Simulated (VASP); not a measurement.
Cost and result of VASP (PAW) for the bulk modulus of NiSi2 (fluorite). Static lattice, third-order Birch-Murnaghan fit over five volumes. Differences of a few GPa between levels are within the uncertainty of these fits, so they don't rank the levels. The cost counts the five points of the equation of state, all on the same mesh and cut-off. With PBEsol it took about 90 core-seconds. Costs are core time on shared hosts, one run each; read them as rough ratios.

| level | k-mesh | cut-off (eV) | bulk modulus (GPa) | cost over PBEsol |
|---|---|---|---|---|
| PBEsol | 10×10×10 | 520 | 164 | reference |
| SCAN | 10×10×10 | 520 | 161 | about 4 times |
| r2SCAN | 10×10×10 | 520 | (withheld) | (withheld) |

Question: Complete the blanks.

Answer: 
- r2SCAN, bulk modulus (GPa): 160
- r2SCAN, cost over PBEsol: about 5 times

Left out are levels that failed, ran on another kind of processor or have no fit band path; at most nine are shown.

The compound is NiSi2 in the fluorite structure.
